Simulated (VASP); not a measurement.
OSZICAR of a VASP run on Sb (a7):

OSZICAR:
```
       N       E                     dE             d eps       ncg     rms          rms(c)
DAV:   1     0.385539671407E+02    0.38554E+02   -0.36976E+03  2628   0.865E+02
DAV:   2    -0.607089288750E+01   -0.44625E+02   -0.43504E+02  3612   0.130E+02
DAV:   3    -0.758376726797E+01   -0.15129E+01   -0.14885E+01  3265   0.285E+01
DAV:   4    -0.759675491584E+01   -0.12988E-01   -0.12914E-01  3318   0.288E+00
DAV:   5    -0.759684448781E+01   -0.89572E-04   -0.89551E-04  3268   0.239E-01    0.403E+00
DAV:   6    -0.759158400066E+01    0.52605E-02   -0.23611E-03  3039   0.405E-01    0.248E+00
DAV:   7    -0.759003331567E+01    0.15507E-02   -0.50855E-03  2771   0.619E-01    0.704E-02
DAV:   8    -0.759005752459E+01   -0.24209E-04   -0.14726E-04  3171   0.881E-02    0.209E-02
DAV:   9    -0.759006678550E+01   -0.92609E-05   -0.20468E-05  2981   0.348E-02    0.484E-03
DAV:  10    -0.759006847856E+01   -0.16931E-05   -0.26558E-06  3014   0.111E-02    0.165E-03
DAV:  11    -0.759006864840E+01   -0.16984E-06   -0.19851E-08  1446   0.139E-03
   1 F= 0.14558224E+01 E0= 0.14558661E+01  d E =0.145582E+01
       N       E                     dE             d eps       ncg     rms          rms(c)
DAV:   1    -0.563180878281E+01    0.19583E+01   -0.17998E+01  2985   0.268E+01    0.479E+00
DAV:   2    -0.529922899984E+01    0.33258E+00   -0.28020E-01  2944   0.428E+00    0.252E+00
DAV:   3    -0.510576626420E+01    0.19346E+00   -0.26707E-01  2896   0.303E+00    0.743E-01
DAV:   4    -0.510522578632E+01    0.54048E-03   -0.38706E-03  3050   0.565E-01    0.247E-01
DAV:   5    -0.510472940924E+01    0.49638E-03   -0.46636E-04  3059   0.137E-01    0.854E-03
DAV:   6    -0.510472087577E+01    0.85335E-05   -0.79996E-06  3099   0.264E-02    0.142E-02
DAV:   7    -0.510471524448E+01    0.56313E-05   -0.19463E-07  1625   0.414E-03    0.294E-03
DAV:   8    -0.510471620737E+01   -0.96289E-06   -0.12414E-08  1436   0.109E-03
   2 F= 0.21016107E+01 E0= 0.21015593E+01  d E =0.645788E+00
       N       E                     dE             d eps       ncg     rms          rms(c)
DAV:   1    -0.743082490023E+01   -0.23261E+01   -0.85496E+00  2960   0.171E+01    0.316E+00
DAV:   2    -0.726226178487E+01    0.16856E+00   -0.16446E-01  2839   0.341E+00    0.183E+00
DAV:   3    -0.716280661117E+01    0.99455E-01   -0.15319E-01  2813   0.223E+00    0.452E-01
DAV:   4    -0.716284485467E+01   -0.38244E-04   -0.16767E-03  2934   0.369E-01    0.349E-01
DAV:   5    -0.716255715559E+01    0.28770E-03   -0.15880E-04  2747   0.107E-01    0.673E-02
DAV:   6    -0.716255092290E+01    0.62327E-05   -0.35977E-06  3051   0.194E-02    0.147E-02
DAV:   7    -0.716255037861E+01    0.54430E-06   -0.44738E-07  1550   0.524E-03
   3 F= 0.13589485E+01 E0= 0.13589459E+01  d E =-.968739E-01
       N       E                     dE             d eps       ncg     rms          rms(c)
DAV:   1    -0.714051898295E+01    0.22032E-01   -0.22991E-03  2846   0.283E-01    0.509E-02
DAV:   2    -0.714047800347E+01    0.40979E-04   -0.38376E-05  2813   0.512E-02    0.288E-02
DAV:   3    -0.714045768246E+01    0.20321E-04   -0.39895E-05  2789   0.358E-02    0.766E-03
DAV:   4    -0.714045762082E+01    0.61642E-07   -0.38487E-07  1445   0.596E-03
   4 F= 0.13587085E+01 E0= 0.13586928E+01  d E =-.971139E-01
       N       E                     dE             d eps       ncg     rms          rms(c)
DAV:   1    -0.712975461623E+01    0.10703E-01   -0.52733E-04  2850   0.136E-01    0.242E-02
DAV:   2    -0.712974600957E+01    0.86067E-05   -0.87051E-06  2803   0.244E-02    0.138E-02
DAV:   3    -0.712974261611E+01    0.33935E-05   -0.91653E-06  2774   0.172E-02    0.370E-03
DAV:   4    -0.712974258798E+01    0.28131E-07   -0.87979E-08  1339   0.286E-03
   5 F= 0.13587199E+01 E0= 0.13586980E+01  d E =-.971025E-01
       N       E                     dE             d eps       ncg     rms          rms(c)
DAV:   1    -0.715348669505E+01   -0.23744E-01   -0.60234E-03  3053   0.451E-01    0.583E-02
DAV:   2    -0.715344810744E+01    0.38588E-04   -0.12871E-04  2790   0.928E-02    0.310E-02
DAV:   3    -0.715341577320E+01    0.32334E-04   -0.45265E-05  2971   0.396E-02    0.867E-03
DAV:   4    -0.715341585018E+01   -0.76974E-07   -0.52865E-07  1767   0.689E-03
   6 F= 0.13585635E+01 E0= 0.13584695E+01  d E =-.156455E-03
       N       E                     dE             d eps       ncg     rms          rms(c)
DAV:   1    -0.715031290512E+01    0.31029E-02   -0.10693E-04  3061   0.601E-02    0.745E-03
DAV:   2    -0.715031272732E+01    0.17779E-06   -0.22774E-06  2710   0.124E-02
   7 F= 0.13585590E+01 E0= 0.13584733E+01  d E =-.160925E-03
       N       E                     dE             d eps       ncg     rms          rms(c)
DAV:   1    -0.714936447990E+01    0.94843E-03   -0.11052E-03  2986   0.187E-01    0.123E-02
DAV:   2    -0.714936718828E+01   -0.27084E-05   -0.22650E-05  2747   0.390E-02    0.691E-03
DAV:   3    -0.714936766450E+01   -0.47622E-06   -0.40007E-07  2274   0.618E-03
   8 F= 0.13584360E+01 E0= 0.13583089E+01  d E =-.122982E-03
       N       E                     dE             d eps       ncg     rms          rms(c)
DAV:   1    -0.714628155938E+01    0.30856E-02   -0.10044E-02  2983   0.564E-01    0.375E-02
DAV:   2    -0.714630632155E+01   -0.24762E-04   -0.20793E-04  2747   0.118E-01    0.215E-02
DAV:   3    -0.714631011794E+01   -0.37964E-05   -0.42550E-06  3411   0.194E-02    0.437E-03
DAV:   4    -0.714631040919E+01   -0.29125E-06   -0.20365E-07  1544   0.428E-03
   9 F= 0.13582063E+01 E0= 0.13580074E+01  d E =-.352690E-03
       N       E                     dE             d eps       ncg     rms          rms(c)
DAV:   1    -0.713933081713E+01    0.69793E-02   -0.40812E-02  2996   0.113E+00    0.760E-02
DAV:   2    -0.713943033283E+01   -0.99516E-04   -0.83692E-04  2751   0.237E-01    0.435E-02
DAV:   3    -0.713944503423E+01   -0.14701E-04   -0.18596E-05  3329   0.396E-02    0.878E-03
DAV:   4    -0.713944613390E+01   -0.10997E-05   -0.89862E-07  2389   0.867E-03    0.329E-03
DAV:   5    -0.713944611485E+01    0.19053E-07   -0.10248E-07  1417   0.280E-03
  10 F= 0.13581228E+01 E0= 0.13580815E+01  d E =-.436195E-03
```

### Question
Which electronic solver shows in the log?

### Answer
It is blocked Davidson (ALGO = Normal, or the opening steps of other solvers). The INCAR had ALGO = Normal.

### Question
Can the final energy be trusted as converged?

### Answer
The run converged. It stopped with EDIFF = 1E-6, NELM = 100, NSW = 40 and EDIFFG = -0.02 after 10 ionic steps (PBE GGA, plane waves, VASP's PBE PAW potentials (set 64)). Energy and stress use the plane-wave basis of the starting cell.

The crystal is Sb, set up in the a7 structure. This run relaxes it under an external pressure of 30 GPa, so F and E0 in the log include the PV term. The atoms sit at u = 0.25, where all six nearest neighbours are equally far and the layering of a7 is lost. Real Sb takes other structures at this pressure. Symmetry was kept, so distortions that lower it aren't found.
